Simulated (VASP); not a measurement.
A convergence study with VASP on NbN (rock salt): a few settings are varied, all else stays as given below, so the limit is that of these other settings. The cell's lengths are 1 % over those of the tabulated start and one atom is moved, so it is off equilibrium.

```xyz
2
Lattice="0.0000 2.2170 2.2170 2.2170 0.0000 2.2170 2.2170 2.2170 0.0000" Properties=species:S:1:pos:R:3 pbc="T T T"
Nb     0.0000     0.0000     0.0000
N      2.2775     2.2170     2.2170
```

Method: PBE GGA, VASP's PBE PAW potentials (set 64) (plane waves; VASP 6.6.1). The last row used: 700 eV cut-off, 12×12×12 Γ-centred mesh, first-order Methfessel-Paxton smearing of 0.10 eV, potentials Nb_sv N.

```
setting                      E (eV/atom)  pressure (GPa)  electronic steps
---------------------------  -----------  --------------  ----------------
ALGO = Normal, EDIFF = 1E-2     -10.2631           -5.24                 9
ALGO = Normal, EDIFF = 1E-3     -10.2632           -4.96                10
ALGO = Normal, EDIFF = 1E-4     -10.2632           -2.87                12
ALGO = Normal, EDIFF = 1E-5     -10.2632           -2.89                12
ALGO = Normal, EDIFF = 1E-6     -10.2632           -2.66                13
ALGO = Normal, EDIFF = 1E-8     -10.2632           -2.71                17
ALGO = Normal, EDIFF = 1E-9     -10.2632           -2.71                17
ALGO = Fast, EDIFF = 1E-2       -10.2584           -9.75                10
ALGO = Fast, EDIFF = 1E-3       -10.2633           -4.56                15
ALGO = Fast, EDIFF = 1E-4       -10.2631           -3.06                20
ALGO = Fast, EDIFF = 1E-5       -10.2632           -2.77                26
ALGO = Fast, EDIFF = 1E-6       -10.2632           -2.71                32
ALGO = Fast, EDIFF = 1E-7       -10.2632           -2.72                40
ALGO = Fast, EDIFF = 1E-8       -10.2632           -2.72                50
ALGO = All, EDIFF = 1E-3        -10.2627           -2.78                15
ALGO = All, EDIFF = 1E-4        -10.2631           -2.76                19
ALGO = All, EDIFF = 1E-5        -10.2631           -2.77                23
ALGO = All, EDIFF = 1E-6        -10.2632           -2.69                31
ALGO = All, EDIFF = 1E-7        -10.2632           -2.71                38
ALGO = All, EDIFF = 1E-8        -10.2632           -2.71                49
ALGO = All, EDIFF = 1E-9        -10.2632           -2.71                60
```

VASP warned of too few bands at ALGO = Normal, EDIFF = 1E-2; ALGO = Normal, EDIFF = 1E-3; ALGO = Normal, EDIFF = 1E-4; ALGO = Normal, EDIFF = 1E-5; ALGO = Normal, EDIFF = 1E-6; ALGO = Normal, EDIFF = 1E-8; ALGO = Normal, EDIFF = 1E-9; ALGO = Fast, EDIFF = 1E-2; ALGO = Fast, EDIFF = 1E-3; ALGO = Fast, EDIFF = 1E-4; ALGO = Fast, EDIFF = 1E-5; ALGO = Fast, EDIFF = 1E-6; ALGO = Fast, EDIFF = 1E-7; ALGO = Fast, EDIFF = 1E-8; ALGO = All, EDIFF = 1E-3; ALGO = All, EDIFF = 1E-4; ALGO = All, EDIFF = 1E-5; ALGO = All, EDIFF = 1E-6; ALGO = All, EDIFF = 1E-7; ALGO = All, EDIFF = 1E-8; ALGO = All, EDIFF = 1E-9.

Left out are rungs that failed or repeat a setting and relaxations that didn't move; long series are thinned to 24 rows.

The compound is NbN in the rock salt structure, the cubic δ form, which competes with hexagonal ones. The cell was not relaxed at this level, it is distorted from the ideal structure. VASP warned that the highest band is occupied, so more bands are needed.
